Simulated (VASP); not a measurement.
# Ni2N (Pmmm) in VASP: reference runs

Reference runs on Ni2N: the cell as given.

All numbers are computed with VASP 6.6.1; they aren't measurements. Logs are shortened: lines on timing, memory, paths and dates and some standing lists are left out, and cuts for length are marked.

### Step 1. The crystal as given

Symmetry: Pmmm, No. 47, orthorhombic system. The conventional cell has a = 1.725 Å, b = 5.070 Å, c = 5.445 Å, α = 90.00°, β = 90.00°, γ = 90.00°. Ni (site symmetry mmm) has 2 Ni at 1.72 Å as nearest neighbours. Ni (site symmetry mmm) has 2 Ni at 1.72 Å as nearest neighbours. Around N (site symmetry mmm) lie 2 N at 1.72 Å.

The cell was built by a generator and needn't be a form met in nature.

### Step 2. Single point, PBE, collinear spin, ferromagnetic start

INCAR reads:

```
SYSTEM = Ni2N
PREC     = Accurate       ! precision mode
ENCUT    = 520            ! plane-wave cutoff, eV
EDIFF    = 1E-7           ! SCF threshold, eV
ISMEAR   = -1             ! smearing method
SIGMA    = 0.05           ! smearing width, eV
LREAL    = .FALSE.        ! projectors in reciprocal space
LASPH    = .TRUE.         ! aspherical terms in the spheres
NELM     = 100            ! most SCF steps
ALGO     = Normal         ! electronic algorithm
ISIF     = 2              ! what is computed and relaxed
LWAVE    = .FALSE.        ! write WAVECAR
LCHARG   = .FALSE.        ! write CHGCAR
ISPIN    = 2              ! spin polarisation
MAGMOM   = 1 1 0          ! initial moments
LORBIT   = 11             ! projections on sites
LMAXMIX  = 4              ! l up to which the mixer works
GGA      = PE             ! functional
NBANDS   = 24             ! bands
```

KPOINTS reads:

```
regular mesh
0
G
  15 5 5
  0 0 0
```

POSCAR reads:

```
Ni2N
1.0
    1.7248879500      0.0000000000      0.0000000000
    0.0000000000      5.0697101400      0.0000000000
    0.0000000000      0.0000000000      5.4451112700
Ni N
2 1
Direct
    0.0000000000      0.5000000000      0.5000000000
    0.0000000000      0.0000000000      0.0000000000
    0.0000000000      0.0000000000      0.5000000000
```

Potentials or basis: VASP PAW PBE potentials, release 64 (Ni, N).

Launch:

```bash
$ cat potpaw_PBE.64/Ni/POTCAR potpaw_PBE.64/N/POTCAR > POTCAR
$ mpirun -np 1 vasp_std > vasp.out
```

OUTCAR:

```text
SYSTEM = Ni2N
   PREC = Accurate
   ENCUT = 520
   EDIFF = 1E-7
   ISMEAR = -1
   LREAL = .FALSE.
   LASPH = .TRUE.
   NELM = 100
   ISIF = 2
   ISPIN = 2
   LORBIT = 11
   GGA = PE

 ion  position               nearest neighbor table
   1  0.000  0.500  0.500-
   2  0.000  0.000  0.000-
   3  0.000  0.000  0.500-

  LATTYP: Found a simple orthorhombic cell.
 ALAT       =     1.7248879500
 B/A-ratio  =     2.9391533172
 C/A-ratio  =     3.1567912977

  Lattice vectors:

 A1 = (   1.7248879500,   0.0000000000,   0.0000000000)
 A2 = (   0.0000000000,   5.0697101400,   0.0000000000)
 A3 = (   0.0000000000,   0.0000000000,   5.4451112700)

Analysis of symmetry for initial positions (statically):
=====================================================================
 Subroutine PRICEL returns:
 Original cell was already a primitive cell.

 Routine SETGRP: Setting up the symmetry group for a
 simple orthorhombic supercell.

 Subroutine GETGRP returns: Found  8 space group operations
 (whereof  8 operations were pure point group operations)
 out of a pool of  8 trial point group operations.

The static configuration has the point symmetry D_2h.

Analysis of symmetry for dynamics (positions and initial velocities):
=====================================================================
 Subroutine PRICEL returns:
 Original cell was already a primitive cell.

 Routine SETGRP: Setting up the symmetry group for a
 simple orthorhombic supercell.

 Subroutine GETGRP returns: Found  8 space group operations
 (whereof  8 operations were pure point group operations)
 out of a pool of  8 trial point group operations.

The dynamic configuration has the point symmetry D_2h.

Analysis of structural, dynamic, and magnetic symmetry:
=====================================================================
 Subroutine PRICEL returns:
 Original cell was already a primitive cell.

 Routine SETGRP: Setting up the symmetry group for a
 simple orthorhombic supercell.

 Subroutine GETGRP returns: Found  8 space group operations
 (whereof  8 operations were pure point group operations)
 out of a pool of  8 trial point group operations.

The overall configuration has the point symmetry D_2h.

 Subroutine INISYM returns: Found  8 space group operations
 (whereof  8 operations are pure point group operations),
 and found     1 'primitive' translations

----------------------------------------------------------------------------------------

                                     Primitive cell

  volume of cell :      47.6158

  direct lattice vectors                    reciprocal lattice vectors
     1.724887950  0.000000000  0.000000000     0.579747803  0.000000000  0.000000000
     0.000000000  5.069710140  0.000000000     0.000000000  0.197249936  0.000000000
     0.000000000  0.000000000  5.445111270     0.000000000  0.000000000  0.183650976

  length of vectors
     1.724887950  5.069710140  5.445111270     0.579747803  0.197249936  0.183650976

  position of ions in fractional coordinates (direct lattice)
     0.000000000  0.500000000  0.500000000
     0.000000000  0.000000000  0.000000000
     0.000000000  0.000000000  0.500000000

  ion indices of the primitive-cell ions
   primitive index   ion index
                 1           1
                 2           2
                 3           3

----------------------------------------------------------------------------------------

 KPOINTS: regular mesh

Automatic generation of k-mesh.
 Grid dimensions read from file:
 generate k-points for:   15    5    5

 Generating k-lattice:

  Cartesian coordinates                     Fractional coordinates (reciprocal lattice)
     0.038649854  0.000000000  0.000000000     0.066666667  0.000000000  0.000000000
     0.000000000  0.039449987  0.000000000     0.000000000  0.200000000  0.000000000
     0.000000000  0.000000000  0.036730195     0.000000000  0.000000000  0.200000000

  Length of vectors
     0.038649854  0.039449987  0.036730195

  Shift w.r.t. Gamma in fractional coordinates (k-lattice)
     0.000000000  0.000000000  0.000000000

 Subroutine IBZKPT returns following result:
 ===========================================

 Found     72 irreducible k-points:

 Following reciprocal coordinates:
            Coordinates               Weight
  0.000000  0.000000  0.000000      1.000000
  0.066667  0.000000  0.000000      2.000000
  0.133333  0.000000  0.000000      2.000000
  0.200000  0.000000  0.000000      2.000000
  0.266667  0.000000  0.000000      2.000000
  0.333333  0.000000  0.000000      2.000000
[... 16 lines left out ...]
  0.400000  0.400000  0.000000      4.000000
  0.466667  0.400000  0.000000      4.000000
 [... further k-points ...]
   k-points           NKPTS =     72   k-points in BZ     NKDIM =     72   number of bands    NBANDS=     24
   number of dos      NEDOS =    301   number of ions     NIONS =      3
   total plane-waves  NPLWV =  22400
   dimension x,y,z NGX =    14 NGY =   40 NGZ =   40
   dimension x,y,z NGXF=    28 NGYF=   80 NGZF=   80
   ions per type =               2   1
   NGX,Y,Z   is equivalent  to a cutoff of  13.49, 13.12, 12.21 a.u.
   NGXF,Y,Z  is equivalent  to a cutoff of  26.99, 26.23, 24.42 a.u.
 SYSTEM =  Ni2N
   PREC   = accura    normal or accurate (medium, high low for compatibility)
   ISTART =      0    job   : 0-new  1-cont  2-samecut
   ICHARG =      2    charge: 1-file 2-atom 10-const
   ISPIN  =      2    spin polarized calculation?
   LNONCOLLINEAR =      F non collinear calculations
   LSORBIT =      F    spin-orbit coupling
   LASPH  =      T    aspherical Exc in radial PAW
   ENCUT  =  520.0 eV  38.22 Ry    6.18 a.u.   3.21  9.43 10.12*2*pi/ulx,y,z
   NELM   =    100;   NELMIN=  2; NELMDL= -5     # of ELM steps
   EDIFF  = 0.1E-06   stopping-criterion for ELM
   LREAL  =      F    real-space projection
   EDIFFG = 0.1E-05   stopping-criterion for IOM
   NSW    =      0    number of steps for IOM
   IBRION =     -1    ionic relax: 0-MD 1-quasi-New 2-CG
   NFREE  =      0    steps in history (QN), initial steepest desc. (CG)
   ISIF   =      2    stress and relaxation
   ISYM   =      2    0-nonsym 1-usesym 2-fastsym
   POTIM  = 0.5000    time-step for ionic-motion
   TEBEG  =    0.0;   TEEND  =   0.0 temperature during run
   PSTRESS=    0.0 pullay stress
   NELECT =      25.0000    total number of electrons
   NUPDOWN=      -1.0000    fix difference up-down
   EMIN   =  10.00;   EMAX   =-10.00  energy-range for DOS
   EFERMI =   0.00;   METHOD = LEGACY
   ISMEAR =    -1;   SIGMA  =   0.05  broadening in eV -4-tet -1-fermi 0-gaus
   EFERMI_NEDOS =   21; number of points for ismear=-14 and -15
   IALGO  =     38    algorithm
   IMIX   =      4    mixing-type and parameters
     AMIX     =   0.40;   BMIX     =  1.00
     AMIX_MAG =   1.60;   BMIX_MAG =  1.00
  volume/ion in A,a.u.               =      15.87       107.11
  Fermi-wavevector in a.u.,A,eV,Ry     =   1.320701  2.495763 23.731985  1.744252
  Thomas-Fermi vector in A             =   2.450508
   LORBIT       =     11    0 simple, 1 ext, 2 COOP (PROOUT), +10 PAW based schemes
   GGA     = PE    functional components
   LHFCALC =     F    Hartree Fock is set to
   AEXX    =    0.0000 exact exchange contribution
   IVDW    =     0    specifies the selected vdW correction
   LEPSILON=     F    determine dielectric tensor
   LRPA    =     F    only Hartree local field effects (RPA)
 spin polarized calculation
  energy-cutoff  :      520.00
  volume of cell :       47.62
 maximum number of plane-waves:      1303
 NGX is ok and might be reduce to    14
   NGX =  7   NGY = 19   NGZ = 21

 number of electron      25.0000020 magnetization       0.0004615

 number of electron      25.0000020 magnetization      -0.0006068

 Free energy of the ion-electron system (eV)
  ---------------------------------------------------
  ext. energy  EPLUGINS =         0.00000000
  ---------------------------------------------------
  free energy    TOTEN  =        -8.19893636 eV

  energy without entropy =       -8.16621688  energy(sigma->0) =       -8.18257662

 E-fermi :   3.4146     XC(G=0):  -9.8185

 val. band max:        3.4142763115   @ k =   0.0667   0.4000   0.0000
 cond. band min:       3.4240805046   @ k =   0.3333   0.4000   0.4000
 fundamental gap:      0.0098041931
 Fermi energy:         3.4145652651

 spin component 1

 k-point     1 :       0.0000    0.0000    0.0000
  band No.  band energies     occupation
      1     -13.4684      1.00000
      2      -3.8481      1.00000
      3      -3.8154      1.00000
      4      -1.4432      1.00000
      5      -1.2123      1.00000
      6      -0.3248      1.00000
[... 16 lines left out ...]
     23      19.4064      0.00000
     24      21.7047      0.00000
[... 598 lines left out ...]
      2      -3.0663      1.00000
      3      -2.1451      1.00000
      4      -2.1051      1.00000
      5      -2.0976      1.00000
      6      -1.9847      1.00000
[... 16 lines left out ...]
     23      20.5003      0.00000
     24      21.2934      0.00000

 [... further k-points ...]

 spin component 2

 k-point     1 :       0.0000    0.0000    0.0000
  band No.  band energies     occupation
      1     -13.4684      1.00000
      2      -3.8490      1.00000
      3      -3.8149      1.00000
      4      -1.4433      1.00000
      5      -1.2121      1.00000
      6      -0.3248      1.00000
[... 16 lines left out ...]
     23      19.4065      0.00000
     24      21.7044      0.00000
[... 598 lines left out ...]
      2      -3.0664      1.00000
      3      -2.1450      1.00000
      4      -2.1063      1.00000
      5      -2.0966      1.00000
      6      -1.9859      1.00000
[... 16 lines left out ...]
     23      20.5003      0.00000
     24      21.2933      0.00000

 [... further k-points ...]
[... 5 lines left out ...]
  --------------------------------------------------------------------------------------
  -------------------------------------------------------------------------------------
  Total       33.5705412     -4.9514135     -3.3328178     -0.0000000      0.0000000      0.0000000
  in kB     1129.5830037   -166.6053734   -112.1427969     -0.0000000      0.0000000      0.0000000
  external PRESSURE =     283.6116111 kB  Pullay stress =       0.0000000 kB

 VOLUME and BASIS-vectors are now :
 -----------------------------------------------------------------------------
  energy-cutoff  :      520.00
  volume of cell :       47.62
      direct lattice vectors                 reciprocal lattice vectors
     1.724887950  0.000000000  0.000000000     0.579747803  0.000000000  0.000000000
     0.000000000  5.069710140  0.000000000     0.000000000  0.197249936  0.000000000
     0.000000000  0.000000000  5.445111270     0.000000000  0.000000000  0.183650976

 POSITION                                       TOTAL-FORCE (eV/Angst)
 -----------------------------------------------------------------------------------
      0.00000      2.53486      2.72256         0.000000      0.000000      0.000000
      0.00000      0.00000      0.00000         0.000000      0.000000      0.000000
      0.00000      0.00000      2.72256         0.000000      0.000000      0.000000
 -----------------------------------------------------------------------------------
    total drift:                               -0.000000     -0.000000     -0.000000

  FREE ENERGIE OF THE ION-ELECTRON SYSTEM (eV)
  ---------------------------------------------------
  free  energy   TOTEN  =        -8.1989363601 eV

  energy  without entropy=       -8.1662168773  energy(sigma->0) =       -8.18257662

 total charge

# of ion       s       p       d       tot
------------------------------------------
    1        0.568   0.400   8.669   9.636
    2        0.587   0.380   8.667   9.635
    3        1.367   2.002   0.000   3.368
--------------------------------------------------
tot          2.522   2.781  17.336  22.639

 magnetization (x)

# of ion       s       p       d       tot
------------------------------------------
    1       -0.000  -0.000  -0.001  -0.001
    2        0.000   0.000   0.001   0.001
    3       -0.000   0.000   0.000   0.000
--------------------------------------------------
tot          0.000   0.000  -0.001  -0.001
```

Wall time 4.6 min (1 thread of Intel Xeon Platinum 8488C (Sapphire Rapids), shared host); peak memory 0.25 GiB.

What came out:

```
Free energy                                           : -8.1989 eV
Pressure                                              : 28.4 GPa
Band gap on the k mesh                                : none (metal or under the smearing width)
Net moment                                            : 0.00 μB per cell
Valence electrons inside the program's atomic spheres : Ni 9.64, 9.63; N 3.37
```

Levels at points of the mesh, in eV from the Fermi level:
Spin up:
```csv
k point,band 9,band 10,band 11,band 12,band 13,band 14,band 15,band 16
"(0.00, 0.00, 0.00)",-2.10,-1.96,-0.91,0.58,0.65,0.67,0.69,2.54
```
Spin down:
| k point | band 8 | band 9 | band 10 | band 11 | band 12 | band 13 | band 14 | band 15 | band 16 | band 17 |
| --- | --- | --- | --- | --- | --- | --- | --- | --- | --- | --- |
| (0.00, 0.00, 0.00) | -2.16 | -2.10 | -1.96 | -0.91 | 0.58 | 0.65 | 0.67 | 0.69 | 2.54 | 2.83 |

Caveat: the pressure on the cell as given is tens of GPa. With open d or f shells a metallic result of PBE can be an artefact of self-interaction; +U or a hybrid may open a gap.
